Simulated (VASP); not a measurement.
# AgI: screened Coulomb integrals of an active space by constrained RPA

AgI, molecule in box, 2 atoms in the cell. PBE, constrained RPA for the effective Coulomb interaction; PAW potentials Ag_GW, I_GW (PBE set).

| Bond length | Screened Coulomb integral, mean over all pairs of target states (eV) | Bare Coulomb integral, mean over all pairs (eV) | Time (s) |
|---|---|---|---|
| 2.290 Å, 0.90 times that of the relaxed molecule | 4.84 | 8.08 | 33 |
| 2.545 Å, 1.00 times that of the relaxed molecule | 4.74 | 8.07 | 39 |
| 2.926 Å, 1.15 times that of the relaxed molecule | 4.55 | 8.09 | 42 |
| 3.308 Å, 1.30 times that of the relaxed molecule | 4.31 | 8.07 | 40 |

Limits: states of equal energy are mixed arbitrarily, so only means over all pairs are fixed, not single integrals; the molecule sits in a small periodic box, and no larger one was tried; row 4: state 3 reaches far out, so the box's size bears on the integrals with it.

## Input of the first row

INCAR.step1:
```
  ENCUT = 350
  PREC = Accurate
  ISMEAR = -1
  SIGMA = 0.02
  LASPH = True
  EDIFF = 1E-7
  GGA = PE
  ALGO = Normal
  NELM = 150
  LWAVE = True
  LCHARG = False
```

INCAR.step2, as INCAR.step1 but for:
```
- ALGO = Normal
- NELM = 150
+ ALGO = Exact
+ NELM = 1
+ NBANDS = 129
+ LOPTICS = True
```

INCAR.step3:
```
  ENCUT = 350
  PREC = Accurate
  ISMEAR = -1
  SIGMA = 0.02
  LASPH = True
  GGA = PE
  ALGO = CRPA
  NBANDS = 132
  ENCUTGW = 90
  PRECFOCK = Fast
  LOCALIZED_BASIS = BLOCH
  LWAVE = False
  LCHARG = False
  NCRPA_BANDS = 8 9 10
  NTARGET_STATES = 8 9 10
```

KPOINTS:
```
k-points
0
Gamma
  1 1 1
```

POSCAR:
```
AgI
1.0
    5.5000000000      0.0000000000      0.0000000000
    0.0000000000      5.5000000000      0.0000000000
    0.0000000000      0.0000000000      7.7900000000
Ag I
1 1
Direct
    0.5000000000      0.5000000000      0.3530064900
    0.5000000000      0.5000000000      0.6469935100
```

Commands (each step's output is kept before the next begins):
```
cat potpaw_PBE.64/Ag_GW/POTCAR potpaw_PBE.64/I_GW/POTCAR > POTCAR
cp INCAR.step1 INCAR
mpirun -np 4 vasp_std > vasp.out
cp INCAR.step2 INCAR
mpirun -np 4 vasp_std > vasp.out
cp INCAR.step3 INCAR
mpirun -np 4 vasp_std > vasp.out
```

VASP 6.6.1 took 33 s on 4 cores (Intel Xeon Platinum 8488C (Sapphire Rapids)), a shared host.
